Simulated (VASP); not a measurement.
Computed with AM05 GGA, VASP's PBE PAW potentials (set 64) (plane waves; VASP).

VASP ran on this input.

INCAR:
```
LCHARG = .FALSE.
NELM = 100
PREC = Accurate
LASPH = .TRUE.
ENCUT = 520   ! plane-wave cut-off (eV)
IBRION = 2   ! conjugate gradients
ISMEAR = 1
ALGO = Normal   ! blocked Davidson
LWAVE = .FALSE.
GGA = AM
LREAL = .FALSE.   ! projection in real space or not
EDIFF = 1E-6   ! SCF stop (eV)
SYSTEM = Mg2Sn
NSW = 60   ! most ionic steps
ISIF = 3   ! ions, shape and volume
EDIFFG = -0.02   ! ionic stop
LMAXMIX = 4
SIGMA = 0.1   ! width (eV)
```

**POSCAR**
```
Mg2Sn
1.0
  0.0000000000   3.3800000000   3.3800000000
  3.3800000000   0.0000000000   3.3800000000
  3.3800000000   3.3800000000   0.0000000000
Mg Sn
2 1
Cartesian
  1.6900000000   1.6900000000   1.6900000000
  5.0700000000   5.0700000000   5.0700000000
  0.0000000000   0.0000000000   0.0000000000
```

KPOINTS:
```
kpoints
0
Gamma
  7 7 7
0 0 0
```

POTCAR, in this order: Mg Sn_d (PBE.64 set). Program: vasp_std.

The run wrote:

### OUTCAR
```
 ion  position               nearest neighbor table
   1  0.250  0.250  0.250-   3 2.93   3 2.93   3 2.93   3 2.93   2 3.38   2 3.38   2 3.38   2 3.38
                             2 3.38   2 3.38
   2  0.750  0.750  0.750-   3 2.93   3 2.93   3 2.93   3 2.93   1 3.38   1 3.38   1 3.38   1 3.38
                             1 3.38   1 3.38
   3  0.000  0.000  0.000-   1 2.93   2 2.93   2 2.93   2 2.93   2 2.93   1 2.93   1 2.93   1 2.93
  LATTYP: Found a face centered cubic cell.
 ALAT       =     6.7600000000
 Subroutine PRICEL returns:
 Original cell was already a primitive cell.
 Subroutine GETGRP returns: Found 48 space group operations
The static configuration has the point symmetry O_h .
The dynamic configuration has the point symmetry O_h .
 Subroutine INISYM returns: Found 48 space group operations
 Subroutine IBZKPT returns following result:
 Found     20 irreducible k-points:

 Following reciprocal coordinates:
            Coordinates               Weight
  0.000000  0.000000  0.000000      1.000000
  0.142857  0.000000  0.000000      8.000000
  0.285714  0.000000  0.000000      8.000000
  0.428571  0.000000  0.000000      8.000000
  0.142857  0.142857  0.000000      6.000000
  0.285714  0.142857  0.000000     24.000000
  0.428571  0.142857  0.000000     24.000000
 -0.428571  0.142857  0.000000     24.000000
 -0.285714  0.142857  0.000000     24.000000
 -0.142857  0.142857  0.000000     12.000000
  0.285714  0.285714  0.000000      6.000000
  0.428571  0.285714  0.000000     24.000000
 -0.428571  0.285714  0.000000     24.000000
 -0.285714  0.285714  0.000000     12.000000
  0.428571  0.428571  0.000000      6.000000
 -0.428571  0.428571  0.000000     12.000000
  0.428571  0.285714  0.142857     24.000000
 -0.428571  0.285714  0.142857     48.000000
 -0.428571  0.428571  0.142857     24.000000
 -0.285714  0.428571  0.142857     24.000000
   k-points           NKPTS =     20   k-points in BZ     NKDIM =     20   number of bands    NBANDS=     13
   number of dos      NEDOS =    301   number of ions     NIONS =      3
   total plane-waves  NPLWV =  46656
   dimension x,y,z NGX =    36 NGY =   36 NGZ =   36
   dimension x,y,z NGXF=    72 NGYF=   72 NGZF=   72
   ions per type =               2   1
   PREC   = accura    normal or accurate (medium, high low for compatibility)
   ISTART =      0    job   : 0-new  1-cont  2-samecut
   ICHARG =      2    charge: 1-file 2-atom 10-const
   ISPIN  =      1    spin polarized calculation?
   LNONCOLLINEAR =      F non collinear calculations
   LSORBIT =      F    spin-orbit coupling
   INIWAV =      1    electr: 0-lowe 1-rand  2-diag
   ENCUT  =  520.0 eV  38.22 Ry    6.18 a.u.   8.89  8.89  8.89*2*pi/ulx,y,z
   NELM   =    100;   NELMIN=  2; NELMDL= -5     # of ELM steps
   EDIFF  = 0.1E-05   stopping-criterion for ELM
   LREAL  =      F    real-space projection
   NLSPLINE    = F    spline interpolate recip. space projectors
   LMAXMIX     =    4 max onsite mixed and CHGCAR
   VOSKOWN=      0    Vosko Wilk Nusair interpolation
   EDIFFG = -.2E-01   stopping-criterion for IOM
   NSW    =     60    number of steps for IOM
   NBLOCK =      1;   KBLOCK =     60    inner block; outer block
   IBRION =      2    ionic relax: 0-MD 1-quasi-New 2-CG
   NFREE  =      1    steps in history (QN), initial steepest desc. (CG)
   ISIF   =      3    stress and relaxation
   ISYM   =      2    0-nonsym 1-usesym 2-fastsym
   TEIN   =    0.0    initial temperature
   TEBEG  =    0.0;   TEEND  =   0.0 temperature during run
   SMASS  =  -3.00    Nose mass-parameter (am)
   PSTRESS=    0.0 pullay stress
   NELECT =      18.0000    total number of electrons
   EFERMI =   0.00;   METHOD = LEGACY
   ISMEAR =     1;   SIGMA  =   0.10  broadening in eV -4-tet -1-fermi 0-gaus
   IALGO  =     38    algorithm
   LDIAG  =      T    sub-space diagonalisation (order eigenvalues)
...
```

**OSZICAR**
```
       N       E                     dE             d eps       ncg     rms          rms(c)
DAV:   1     0.889711408469E+02    0.88971E+02   -0.86772E+03   520   0.144E+03
DAV:   2    -0.161089895625E+01   -0.90582E+02   -0.88583E+02   520   0.304E+02
DAV:   3    -0.789298222956E+01   -0.62821E+01   -0.61629E+01   643   0.811E+01
DAV:   4    -0.806076493538E+01   -0.16778E+00   -0.16773E+00   657   0.147E+01
DAV:   5    -0.806709412408E+01   -0.63292E-02   -0.63288E-02   715   0.246E+00    0.324E+00
DAV:   6    -0.780580322956E+01    0.26129E+00   -0.26459E-01   630   0.220E+00    0.180E+00
DAV:   7    -0.772991085580E+01    0.75892E-01   -0.22696E-01   610   0.331E+00    0.441E-01
DAV:   8    -0.773084391405E+01   -0.93306E-03   -0.16816E-02   630   0.164E+00    0.165E-01
DAV:   9    -0.773113735221E+01   -0.29344E-03   -0.17398E-03   635   0.520E-01    0.403E-02
DAV:  10    -0.773115123179E+01   -0.13880E-04   -0.13941E-04   604   0.762E-02    0.199E-02
DAV:  11    -0.773119450298E+01   -0.43271E-04   -0.15164E-04   553   0.946E-02    0.130E-02
DAV:  12    -0.773119518156E+01   -0.67858E-06   -0.35533E-06   657   0.191E-02
   1 F= -.77311952E+01 E0= -.77313808E+01  d E =-.773120E+01
```

OUTCAR:
```
------------------------ aborting loop because EDIFF is reached ----------------------------------------
  FORCE on cell =-STRESS in cart. coord.  units (eV):
  Direction    XX          YY          ZZ          XY          YZ          ZX
  --------------------------------------------------------------------------------------
  Total       -0.0540075     -0.0540075     -0.0540075      0.0000000      0.0000000     -0.0000000
  in kB       -1.1204291     -1.1204291     -1.1204291      0.0000000      0.0000000     -0.0000000
  external PRESSURE =      -1.1204291 kB  Pullay stress =       0.0000000 kB
  volume of cell :       77.23
      direct lattice vectors                 reciprocal lattice vectors
     0.000000000  3.380000000  3.380000000    -0.147928994  0.147928994  0.147928994
     3.380000000  0.000000000  3.380000000     0.147928994 -0.147928994  0.147928994
     3.380000000  3.380000000  0.000000000     0.147928994  0.147928994 -0.147928994
  FREE ENERGIE OF THE ION-ELECTRON SYSTEM (eV)
  ---------------------------------------------------
  free  energy   TOTEN  =        -7.7311951816 eV

  energy  without entropy=       -7.7317520166  energy(sigma->0) =       -7.73138079

 reached required accuracy - stopping structural energy minimisation
```
(Selected blocks of OUTCAR.)

The compound is Mg2Sn in the antifluorite structure. The cell was not relaxed at this level. The start is the result of an earlier pass.
